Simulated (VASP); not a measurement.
# Si (a cell with a defect) in VASP: notebook

Si (a cell with a defect) is run at these levels: PBEsol; tasks: single point.

Program: VASP 6.6.1. These are calculated values, not measurements. Logs are shortened: lines on timing, memory, paths and dates and some standing lists are left out, and cuts for length are marked.

### 1 The cell of the first run

The cell holds a defect, 62 atoms: a = 10.866 Å, b = 10.866 Å, c = 10.866 Å, α = 90.00°, β = 90.00°, γ = 90.00°.

### 2 Single point, PBEsol

Input file INCAR:

```
SYSTEM = Si
PREC = Accurate
ENCUT = 520
EDIFF = 1E-7
ISMEAR = -1
SIGMA = 0.05
LREAL = Auto
LASPH = .TRUE.
NELM = 100
ALGO = Normal
ISIF = 2
LWAVE = .FALSE.
LCHARG = .FALSE.
GGA = PS
NBANDS = 161
NELECT = 250.0
ISYM = 0
```

Input file KPOINTS:

```
Automatic mesh
0
Gamma
  1 1 1
  0.25 0.25 0.25
```

Input file POSCAR:

```
Si
1.0
   10.8655790000      0.0000000000      0.0000000000
    0.0000000000     10.8655790000      0.0000000000
    0.0000000000      0.0000000000     10.8655790000
Si
62
Direct
    0.9998390000      0.9998870000      0.9998610000
    0.9980100000      0.9983470000      0.5015050000
    0.9985980000      0.5016110000      0.9983390000
    0.9994840000      0.4998010000      0.4996870000
    0.5015940000      0.9983870000      0.9985720000
    0.4996820000      0.9996350000      0.4997080000
    0.5000690000      0.5000730000      0.9988250000
    0.1251170000      0.1251730000      0.1251550000
    0.1262980000      0.1266020000      0.6233920000
    0.1268460000      0.6235340000      0.1265930000
    0.1258940000      0.6251270000      0.6250350000
    0.6234350000      0.1266750000      0.1268270000
    0.6250240000      0.1260490000      0.6250290000
    0.6254100000      0.6254120000      0.1252120000
    0.2512160000      0.2513370000      0.0007900000
    0.2556410000      0.2556320000      0.5046240000
    0.2516820000      0.7493220000      0.9984590000
    0.2557440000      0.7453090000      0.4985860000
    0.7494000000      0.2513270000      0.9987030000
    0.7448760000      0.2562230000      0.4985420000
    0.7490020000      0.7491440000      0.9966110000
    0.7331620000      0.7329180000      0.5142840000
    0.3761410000      0.3763400000      0.1273850000
    0.3914920000      0.3912070000      0.6115730000
    0.3756610000      0.8736470000      0.1263950000
    0.3790000000      0.8703130000      0.6262210000
    0.8739610000      0.3755780000      0.1261510000
    0.8698300000      0.3794600000      0.6262240000
    0.8735880000      0.8737550000      0.1240430000
    0.8690850000      0.8690980000      0.6207040000
    0.2513580000      0.0009660000      0.2512980000
    0.2509520000      0.9989310000      0.7494530000
    0.2559710000      0.5044100000      0.2556720000
    0.2554820000      0.4986170000      0.7454900000
    0.7492940000      0.9985320000      0.2515590000
    0.7488920000      0.9974570000      0.7487470000
    0.7458290000      0.4989520000      0.2547800000
    0.7339550000      0.5136620000      0.7330740000
    0.3760770000      0.1282410000      0.3759230000
    0.3755600000      0.1262080000      0.8738810000
    0.3922770000      0.6109670000      0.3912780000
    0.3799310000      0.6265840000      0.8689380000
    0.8732460000      0.1266660000      0.3756870000
    0.8737350000      0.1242220000      0.8736920000
    0.8695950000      0.6262700000      0.3795870000
    0.8694650000      0.6204770000      0.8691530000
    0.0008910000      0.2513030000      0.2513800000
    0.9986450000      0.2513800000      0.7493020000
    0.9986490000      0.7494920000      0.2512540000
    0.9973110000      0.7488380000      0.7488720000
    0.5043740000      0.2561870000      0.2555650000
    0.4984990000      0.2552520000      0.7458190000
    0.4989440000      0.7454480000      0.2552050000
    0.5136600000      0.7345280000      0.7325150000
    0.1280870000      0.3760150000      0.3760660000
    0.1263700000      0.3757000000      0.8735550000
    0.1263710000      0.8736840000      0.3755840000
    0.1241470000      0.8736580000      0.8737810000
    0.6109330000      0.3928980000      0.3907980000
    0.6265640000      0.3795200000      0.8693750000
    0.6261580000      0.8693880000      0.3799320000
    0.6204980000      0.8696240000      0.8690390000
```

Potentials or basis: VASP PAW PBE potentials, release 64 (Si).

Launch:

```sh
$ cat potpaw_PBE.64/Si/POTCAR > POTCAR
$ mpirun -np 1 vasp_std > vasp.out
```

OUTCAR:

```text
SYSTEM = Si
   PREC = Accurate
   ENCUT = 520
   EDIFF = 1E-7
   ISMEAR = -1
   LREAL = Auto
   LASPH = .TRUE.
   NELM = 100
   ISIF = 2
   GGA = PS
   NELECT = 250.0
   ISYM = 0

 ion  position               nearest neighbor table
   1  1.000  1.000  1.000-   8 2.36  29 2.36  44 2.36  58 2.36
   2  0.998  0.998  0.502-  30 2.37   9 2.37  43 2.38  57 2.38
   3  0.999  0.502  0.998-  46 2.37  56 2.37  27 2.37  10 2.37
   4  0.999  0.500  0.500-  55 2.36  45 2.36  28 2.36  11 2.37
   5  0.502  0.998  0.999-  62 2.37  12 2.37  25 2.37  40 2.37
   6  0.500  1.000  0.500-  39 2.36  26 2.36  61 2.36  13 2.37
[... 42 lines left out ...]
  49  0.999  0.749  0.251-  57 2.36  29 2.36  10 2.38  45 2.39
  50  0.997  0.749  0.749-  11 2.36  58 2.36  46 2.36  30 2.36
  51  0.504  0.256  0.256-  23 2.36  39 2.36  12 2.37  59 2.39
  52  0.498  0.255  0.746-  60 2.36  13 2.36  24 2.38  40 2.38
  53  0.499  0.745  0.255-  61 2.36  14 2.36  41 2.38  25 2.39
  54  0.514  0.735  0.733-  26 2.38  42 2.38  62 2.39
  55  0.128  0.376  0.376-   4 2.36  47 2.36  16 2.36  33 2.36
  56  0.126  0.376  0.874-  48 2.36  15 2.36   3 2.37  34 2.38
  57  0.126  0.874  0.376-  49 2.36  31 2.36   2 2.38  18 2.39
  58  0.124  0.874  0.874-  32 2.36  17 2.36  50 2.36   1 2.36
  59  0.611  0.393  0.391-  37 2.38  20 2.39  51 2.39
  60  0.627  0.380  0.869-  52 2.36   7 2.36  38 2.38  19 2.39
  61  0.626  0.869  0.380-  53 2.36   6 2.36  22 2.38  35 2.39
  62  0.620  0.870  0.869-  36 2.36  21 2.36   5 2.37  54 2.39

IMPORTANT INFORMATION: All symmetrisations will be switched off!
NOSYMM: (Re-)initialisation of all symmetry stuff for point group C_1.

----------------------------------------------------------------------------------------

                                     Primitive cell

  volume of cell :    1282.7990

  direct lattice vectors                    reciprocal lattice vectors
    10.865579000  0.000000000  0.000000000     0.092033752  0.000000000  0.000000000
     0.000000000 10.865579000  0.000000000     0.000000000  0.092033752  0.000000000
     0.000000000  0.000000000 10.865579000     0.000000000  0.000000000  0.092033752

  length of vectors
    10.865579000 10.865579000 10.865579000     0.092033752  0.092033752  0.092033752

  position of ions in fractional coordinates (direct lattice)
     0.999839000  0.999887000  0.999861000
     0.998010000  0.998347000  0.501505000
     0.998598000  0.501611000  0.998339000
     0.999484000  0.499801000  0.499687000
     0.501594000  0.998387000  0.998572000
     0.499682000  0.999635000  0.499708000
[... 54 lines left out ...]
     0.626158000  0.869388000  0.379932000
     0.620498000  0.869624000  0.869039000

  ion indices of the primitive-cell ions
   primitive index   ion index
[... 121 lines left out ...]
   POTIM  = 0.5000    time-step for ionic-motion
   TEBEG  =    0.0;   TEEND  =   0.0 temperature during run
   PSTRESS=    0.0 pullay stress
   NELECT =     250.0000    total number of electrons
   NUPDOWN=      -1.0000    fix difference up-down
   EMIN   =  10.00;   EMAX   =-10.00  energy-range for DOS
   EFERMI =   0.00;   METHOD = LEGACY
   ISMEAR =    -1;   SIGMA  =   0.05  broadening in eV -4-tet -1-fermi 0-gaus
   EFERMI_NEDOS =   21; number of points for ismear=-14 and -15
   IALGO  =     38    algorithm
   IMIX   =      4    mixing-type and parameters
     AMIX     =   0.40;   BMIX     =  1.00
     AMIX_MAG =   1.60;   BMIX_MAG =  1.00
  volume/ion in A,a.u.               =      20.69       139.63
  Fermi-wavevector in a.u.,A,eV,Ry     =   0.949151  1.793635 12.257319  0.900888
  Thomas-Fermi vector in A             =   2.077407
   LORBIT       =      0    0 simple, 1 ext, 2 COOP (PROOUT), +10 PAW based schemes
   GGA     = PS    functional components
   LHFCALC =     F    Hartree Fock is set to
   AEXX    =    0.0000 exact exchange contribution
   IVDW    =     0    specifies the selected vdW correction
   LEPSILON=     F    determine dielectric tensor
   LRPA    =     F    only Hartree local field effects (RPA)
 non-spin polarized calculation
  energy-cutoff  :      520.00
  volume of cell :     1282.80
 maximum number of plane-waves:     34484
 NGX is ok and might be reduce to    84
   NGX = 41   NGY = 41   NGZ = 41

 number of electron     249.9999988 magnetization

 Free energy of the ion-electron system (eV)
  ---------------------------------------------------
  ext. energy  EPLUGINS =         0.00000000
  ---------------------------------------------------
  free energy    TOTEN  =      -339.71787454 eV

  energy without entropy =     -339.64661715  energy(sigma->0) =     -339.68224584

 E-fermi :   5.5960     XC(G=0):  -9.4737

 val. band max:        5.5304904084   @ k =  -0.2500   0.2500   0.2500
 cond. band min:       5.8186986091   @ k =   0.2500   0.2500   0.2500
 fundamental gap:      0.2882082007
 Fermi energy:         5.5959608402

 k-point     1 :       0.2500    0.2500    0.2500
  band No.  band energies     occupation
      1      -6.1988      2.00000
      2      -5.6804      2.00000
      3      -5.6799      2.00000
      4      -5.6152      2.00000
      5      -5.1720      2.00000
      6      -5.1714      2.00000
[... 549 lines left out ...]
    136       7.2888      0.00000
    137       7.3403      0.00000
 [bands above 137 left out]

------------------------ aborting loop because EDIFF is reached ----------------------------------------

  FORCE on cell =-STRESS in cart. coord.  units (eV):
  Direction    XX          YY          ZZ          XY          YZ          ZX
  --------------------------------------------------------------------------------------
  -------------------------------------------------------------------------------------
  Total        2.7611138      2.7658452      2.7734601      1.9734297      1.9674001      1.9658227
  in kB        3.4485480      3.4544573      3.4639681      2.4647543      2.4572234      2.4552533
  external PRESSURE =       3.4556578 kB  Pullay stress =       0.0000000 kB

 VOLUME and BASIS-vectors are now :
 -----------------------------------------------------------------------------
  energy-cutoff  :      520.00
  volume of cell :     1282.80
      direct lattice vectors                 reciprocal lattice vectors
    10.865579000  0.000000000  0.000000000     0.092033752  0.000000000  0.000000000
     0.000000000 10.865579000  0.000000000     0.000000000  0.092033752  0.000000000
     0.000000000  0.000000000 10.865579000     0.000000000  0.000000000  0.092033752

 POSITION                                       TOTAL-FORCE (eV/Angst)
 -----------------------------------------------------------------------------------
     10.86383     10.86435     10.86407        -0.009920     -0.009170     -0.009138
     10.84396     10.84762      5.44914         0.083284      0.077876     -0.129920
     10.85035      5.45029     10.84753         0.081801     -0.124363      0.085156
     10.85997      5.43063      5.42939        -0.025354      0.050061      0.053105
      5.45011     10.84805     10.85006        -0.128134      0.085276      0.079978
      5.42933     10.86161      5.42962         0.049539     -0.025736      0.050898
[... 54 lines left out ...]
      6.80357      9.44640      4.12818        -0.001304      0.026505     -0.052992
      6.74207      9.44897      9.44261         0.066640     -0.101879     -0.109045
 -----------------------------------------------------------------------------------
    total drift:                               -0.026335     -0.022171     -0.035032

  FREE ENERGIE OF THE ION-ELECTRON SYSTEM (eV)
  ---------------------------------------------------
  free  energy   TOTEN  =      -339.7178745376 eV

  energy  without entropy=     -339.6466171480  energy(sigma->0) =     -339.68224584
```

It took 33 min on 1 thread of AMD EPYC 7R13 (Zen 3), shared host; peak memory 1.3 GiB.

Results:

| Quantity | Value |
| --- | --- |
| Free energy | -339.7179 eV |
| Largest force | 0.305 eV/Å |

Forces in eV/Å, atoms in the order of the input:
```
Si  -0.010 -0.009 -0.009
Si   0.083  0.078 -0.130
Si   0.082 -0.124  0.085
Si  -0.025  0.050  0.053
Si  -0.128  0.085  0.080
Si   0.050 -0.026  0.051
Si   0.049  0.051 -0.019
Si   0.007  0.005  0.006
Si  -0.082 -0.085  0.123
Si  -0.083  0.129 -0.078
Si   0.023 -0.052 -0.049
Si   0.130 -0.080 -0.081
Si  -0.050  0.023 -0.048
Si  -0.055 -0.052  0.022
Si  -0.018 -0.016 -0.010
Si   0.106  0.104 -0.074
Si   0.024 -0.051 -0.003
Si  -0.023  0.048 -0.003
Si  -0.050  0.027 -0.001
Si   0.046 -0.024 -0.005
Si   0.029  0.027  0.040
Si   0.129  0.140  0.239
Si  -0.025 -0.030 -0.034
Si  -0.136 -0.123 -0.232
Si   0.053 -0.031  0.006
Si  -0.038  0.018 -0.031
Si  -0.033  0.053  0.005
Si   0.021 -0.041 -0.026
Si   0.015  0.017  0.015
Si  -0.099 -0.102  0.064
Si  -0.018 -0.014 -0.017
Si   0.032 -0.002 -0.044
Si   0.101 -0.070  0.103
Si  -0.020  0.018  0.035
Si  -0.058 -0.003  0.029
Si   0.031  0.034  0.028
Si   0.046  0.019 -0.017
Si   0.120  0.238  0.140
Si  -0.026 -0.041 -0.028
Si   0.047  0.004 -0.031
Si  -0.141 -0.233 -0.124
Si  -0.041 -0.007  0.024
Si  -0.027  0.006  0.060
Si   0.015  0.011  0.013
Si   0.024 -0.003 -0.053
Si  -0.104  0.070 -0.106
Si  -0.013 -0.020 -0.015
Si   0.000  0.028 -0.042
Si  -0.002 -0.058  0.031
Si   0.034  0.035  0.025
Si  -0.069  0.107  0.100
Si   0.024 -0.017  0.033
Si   0.012  0.050 -0.023
Si   0.238  0.106  0.157
Si  -0.038 -0.021 -0.033
Si   0.004  0.047 -0.029
Si   0.007 -0.031  0.060
Si   0.012  0.014  0.017
Si  -0.233 -0.158 -0.107
Si  -0.014 -0.039  0.019
Si  -0.001  0.027 -0.053
Si   0.067 -0.102 -0.109
```

Caveat: the k points lie up to 0.58 Å⁻¹ apart; the cell carries a net charge on a neutralising background, which shifts energy and pressure; the cell is charged against a uniform background, so pressure and absolute levels hang on convention; the PAW data sets were made with another functional, which shifts forces and pressure a little.

### 3 Single point, PBEsol, collinear spin

Input file INCAR:

```
PREC = Accurate
ENCUT = 400
EDIFF = 1E-6
ISMEAR = -1
SIGMA = 0.05
LREAL = Auto
LASPH = T
NELM = 200
ALGO = Normal
ISIF = 2
LWAVE = F
LCHARG = F
ISPIN = 2
MAGMOM = 0 0 0 0 0 0 0 0 0 0 0 0 0 0 0 0 0 0 0 0 0 0.333 0 0.333 0 0 0 0 0 0 0 0 0 0 0 0 0 0.333 0 0 0.333 0 0 0 0 0 0 0 0 0 0 0 0 0.333 0 0 0 0 0.333 0 0 0
LORBIT = 11
GGA = PS
ISYM = -1
NBANDS = 165
GGA_COMPAT = F
```

Input file KPOINTS:

```
explicit points
1
Reciprocal
  0.25000000   0.25000000   0.25000000 1
```

Input file POSCAR:

```
Si
1.0
   10.8655790000      0.0000000000      0.0000000000
    0.0000000000     10.8655790000      0.0000000000
    0.0000000000      0.0000000000     10.8655790000
Si
62
Direct
    0.0000710000      0.0000400000      0.0003600000
    0.9989480000      0.9990420000      0.5005740000
    0.9995070000      0.5007510000      0.9996120000
    0.0001020000      0.4997620000      0.4996750000
    0.5007110000      0.9993950000      0.9994400000
    0.4992990000      0.0007240000      0.4994710000
    0.5001670000      0.5002440000      0.9990580000
    0.1247910000      0.1246900000      0.1250030000
    0.1255380000      0.1254370000      0.6243720000
    0.1260110000      0.6245050000      0.1261290000
    0.1254400000      0.6250050000      0.6250620000
    0.6244040000      0.1259070000      0.1260080000
    0.6249110000      0.1257200000      0.6249200000
    0.6257020000      0.6256180000      0.1241250000
    0.2497000000      0.2496730000      0.9988390000
    0.2513870000      0.2517200000      0.5001200000
    0.2526890000      0.7493550000      0.9982690000
    0.2563560000      0.7434510000      0.4997720000
    0.7494030000      0.2524090000      0.9984960000
    0.7434210000      0.2564580000      0.4994720000
    0.7509330000      0.7508970000      0.9994840000
    0.7410240000      0.7422900000      0.5147250000
    0.3745170000      0.3746030000      0.1236590000
    0.3821810000      0.3829020000      0.6124110000
    0.3756630000      0.8727540000      0.1263190000
    0.3794790000      0.8710190000      0.6246730000
    0.8729740000      0.3755650000      0.1262600000
    0.8708840000      0.3792610000      0.6248200000
    0.8749790000      0.8749210000      0.1261950000
    0.8730600000      0.8732120000      0.6257920000
    0.2499340000      0.9987520000      0.2500010000
    0.2518430000      0.9988290000      0.7496020000
    0.2523380000      0.4994900000      0.2516220000
    0.2545820000      0.4996400000      0.7452910000
    0.7494050000      0.9984020000      0.2525400000
    0.7505790000      0.0011640000      0.7504500000
    0.7449530000      0.5003120000      0.2541500000
    0.7441940000      0.5122430000      0.7416360000
    0.3740170000      0.1253460000      0.3740900000
    0.3755270000      0.1262950000      0.8729390000
    0.3850450000      0.6104220000      0.3821410000
    0.3809520000      0.6254030000      0.8687040000
    0.8721410000      0.1268910000      0.3757100000
    0.8752030000      0.1261900000      0.8753630000
    0.8689590000      0.6248470000      0.3812720000
    0.8738730000      0.6251390000      0.8731410000
    0.9988470000      0.2498250000      0.2499460000
    0.9988960000      0.2517630000      0.7495730000
    0.9981930000      0.7493620000      0.2528430000
    0.0008550000      0.7505500000      0.7505100000
    0.4995390000      0.2523530000      0.2514330000
    0.4993990000      0.2549280000      0.7449610000
    0.5003970000      0.7445830000      0.2544230000
    0.5131480000      0.7442490000      0.7406940000
    0.1248170000      0.3743960000      0.3742490000
    0.1262020000      0.3755370000      0.8730940000
    0.1268250000      0.8721760000      0.3757990000
    0.1261160000      0.8750730000      0.8752860000
    0.6104610000      0.3853540000      0.3816900000
    0.6252710000      0.3804050000      0.8692810000
    0.6244020000      0.8698660000      0.3808120000
    0.6253360000      0.8738860000      0.8729320000
```

Potentials or basis: VASP PAW PBE potentials, release 64 (Si).

Launch:

```sh
$ cat potpaw_PBE.64/Si/POTCAR > POTCAR
$ mpirun -np 1 vasp_std > vasp.out
```

Run time: 5.3 min. Hardware: 1 thread of Intel Xeon 6975P-C (Granite Rapids), shared host; peak memory 1.1 GiB.

It converged, with:

| Item | Value |
| --- | --- |
| Free energy | -350.9772 eV |
| Pressure | -1.5 GPa |
| Largest force | 0.038 eV/Å |
| Net moment | 1.81 μB per cell |
| Site moments | Si +0.00, +0.01, -0.00, +0.02, +0.06, +0.10, +0.09, +0.07, +0.08 (each value once) μB |
| Valence electrons inside the program's atomic spheres | Si 1.69, 1.67, 1.68, 1.61, 1.62 (each value once) |

Forces on the atoms (eV/Å):
```
Si  -0.003 -0.008 -0.002
Si   0.007  0.002 -0.007
Si   0.009 -0.015  0.009
Si  -0.008 -0.007  0.002
Si  -0.012  0.004  0.008
Si   0.004 -0.008  0.003
Si   0.001  0.001 -0.005
Si   0.006  0.001  0.007
Si  -0.011 -0.008  0.009
Si  -0.006  0.010 -0.004
Si   0.005 -0.003 -0.003
Si   0.014 -0.009 -0.005
Si  -0.006  0.006 -0.006
Si  -0.002 -0.001  0.003
Si  -0.001  0.002  0.007
Si   0.017  0.024 -0.007
Si   0.000 -0.016 -0.004
Si  -0.016  0.005 -0.008
Si  -0.020  0.009 -0.004
Si  -0.004 -0.007 -0.004
Si  -0.010 -0.005  0.009
Si   0.002 -0.001  0.029
Si   0.008  0.006 -0.009
Si  -0.019 -0.028 -0.015
Si   0.011 -0.001  0.011
Si   0.003  0.016  0.001
Si  -0.003  0.012  0.008
Si   0.015  0.007 -0.002
Si   0.004  0.006 -0.001
Si  -0.009 -0.006 -0.004
Si  -0.004  0.003 -0.003
Si   0.003 -0.010 -0.015
Si   0.008  0.000  0.014
Si  -0.005 -0.004 -0.012
Si  -0.023 -0.009  0.007
Si  -0.005  0.007 -0.008
Si  -0.003 -0.005 -0.005
Si  -0.003  0.026  0.020
Si   0.013 -0.009  0.007
Si   0.015  0.001 -0.004
Si  -0.015 -0.034 -0.006
Si   0.003  0.009  0.016
Si  -0.001  0.004  0.012
Si  -0.001 -0.005 -0.001
Si   0.021  0.011 -0.007
Si  -0.009  0.001 -0.016
Si   0.003  0.004  0.003
Si  -0.003  0.009 -0.015
Si  -0.005 -0.019  0.002
Si   0.001 -0.003 -0.011
Si  -0.002  0.018  0.013
Si   0.003  0.001 -0.008
Si  -0.005  0.008 -0.010
Si   0.027 -0.002  0.016
Si  -0.008  0.008  0.004
Si   0.000  0.014 -0.004
Si   0.007 -0.002  0.011
Si   0.000  0.005  0.002
Si  -0.020 -0.023 -0.005
Si   0.011 -0.003  0.012
Si   0.016  0.020 -0.009
Si   0.002 -0.009 -0.014
```

Stress tensor (GPa, compression positive):
```
-1.47 -0.25 -0.25
-0.25 -1.46 -0.26
-0.25 -0.26 -1.46
```

Levels at points of the mesh, in eV from the Fermi level:
Spin up:
```csv
k point,band 121,band 122,band 123,band 124,band 125,band 126,band 127,band 128,band 129,band 130
"(0.25, 0.25, 0.25)",-1.10,-0.99,-0.99,-0.07,-0.07,0.09,0.09,0.47,0.47,0.55
```
Spin down:
```
           k point  band 119  band 120  band 121  band 122  band 123  band 124  band 125  band 126  band 127  band 128
(0.25, 0.25, 0.25)     -1.41     -1.16     -1.08     -0.95     -0.95      0.15      0.16      0.27      0.28      0.50
```

Caveat: the PAW data sets were made with another functional, which shifts forces and pressure a little.

(Continued in part 2 of 2.)
